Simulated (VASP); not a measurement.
Here is the system:

```
CELL_PARAMETERS angstrom
      2.03593    -3.51105     0.00000
      2.03593     3.51105     0.00000
      0.00000     0.00000     6.67258
ATOMIC_POSITIONS crystal
  Cd 0.66667 0.33333 0.50000
  Cd 0.33333 0.66667 0.00000
  S  0.66667 0.33333 0.87700
  S  0.35517 0.68851 0.37700
```

The numbers are results of PBE GGA, VASP's PBE PAW potentials (set 64) (plane waves; VASP), not measurements. Settings: 400 eV cut-off, 6×6×3 Γ-centred mesh, Gaussian smearing of 0.050 eV, potentials Cd S.

### Question
Give the stress tensor in GPa (positive for a compressed cell).

### Answer

```
6.22  1.34  0.79
1.34  6.49  0.11
0.79  0.11  4.90
```
The pressure is its mean diagonal, 5.87 GPa.

The compound is CdS in the wurtzite structure. The cell was not relaxed at this level, atoms are displaced from their ideal sites.
